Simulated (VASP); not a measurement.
Sb2TeO2:

```
Sb Te O
1.0
    -1.97141    1.97141    6.18783
     1.97141   -1.97141    6.18783
     1.97141    1.97141   -6.18783
Sb Te O
2 1 2
Direct
  0.35300 0.35300 0.00000
  0.64700 0.64700 0.00000
  0.00000 0.00000 0.00000
  0.50000 0.00000 0.50000
  0.00000 0.50000 0.50000
```

The cell was built by a generator and needn't be a form met in nature.

| Quantity | Value |
| --- | --- |
| Program | VASP 6.6.1 |
| Task | relaxation of cell and atoms |
| Functional | PBE |
| Potentials or basis | VASP PAW PBE potentials, release 64 (Sb, Te, O) |
| Cutoff | 520 eV |
| k mesh | 5 × 5 × 5 |
| Occupations | gaussian, width 0.15 eV |
| Spin | no spin polarisation |

At the start: pressure 19.7 GPa; volume 19.24 Å³/atom.

Problem. How do energy, volume and symmetry change on relaxing?

Solution. Over 21 steps the energy falls by 736.7 meV/atom and the volume is 18.89 Å³/atom (-1.8 %); space group I4/mmm (No. 139, to 0.05 Å).

Step by step:
```
step  energy change (eV)  largest force (eV/Å)  pressure (GPa)  volume (Å³)
   1              0.0000                3.2986           19.71        96.20
   2             -0.7562                0.7711          -12.16       132.45
   3             -1.5173                1.5388           -3.44       115.17
   4             -1.5178                1.5603           -3.36       114.77
   5             -1.9438                1.7126           -4.74       110.51
   6             -3.0974                1.4130           -1.84        97.72
   7              5.9975               15.5613           72.06        72.12
   8             -2.6213                2.1869            1.32        96.41
   9             -2.8346                0.6428           11.15        84.27
  10             -2.9852                1.6465            4.74        89.59
  11             -3.0022                1.4135            6.32        87.83
  12             -3.2111                0.5681            2.64        89.93
  13             -3.2200                0.3284            1.82        90.52
  14             -3.4370                0.2914           -0.58        92.81
  15             -3.6007                0.2223           -2.91        96.19
  16             -3.6231                0.1996           -3.31        97.53
  17             -3.6703                0.1879            1.15        93.58
  18             -3.6741                0.1925            0.27        94.37
  19             -3.6741                0.1891            0.19        94.43
  20             -3.6771                0.1572            0.18        94.44
  21             -3.6833                0.0692            0.35        94.45
```

Final structure:
```xyz
5
Lattice="-2.1083 2.1083 5.3120 2.1083 -2.1083 5.3120 2.1083 2.1083 -5.3120" Properties=species:S:1:pos:R:3 pbc="T T T"
Sb    0.0000    0.0000    3.0238
Sb    0.0000    0.0000    7.6003
Te    0.0000    0.0000    0.0000
O     0.0000    2.1083    0.0000
O     2.1083    0.0000    0.0000
```

Caveat: the k mesh is coarse (spacing up to 0.45 Å⁻¹), so the values aren't converged; the relaxation stopped at a loose force limit of 0.08 eV/Å, so its end isn't a converged minimum.

Time and hardware: the PBE cell relaxation behind this (5 atoms in its input) took 6 min of wall time on one MPI rank of Intel Xeon 6975P-C (Granite Rapids). Launch command: `mpirun -np 1 vasp_std > vasp.out`. The host was shared, so the time is rough.
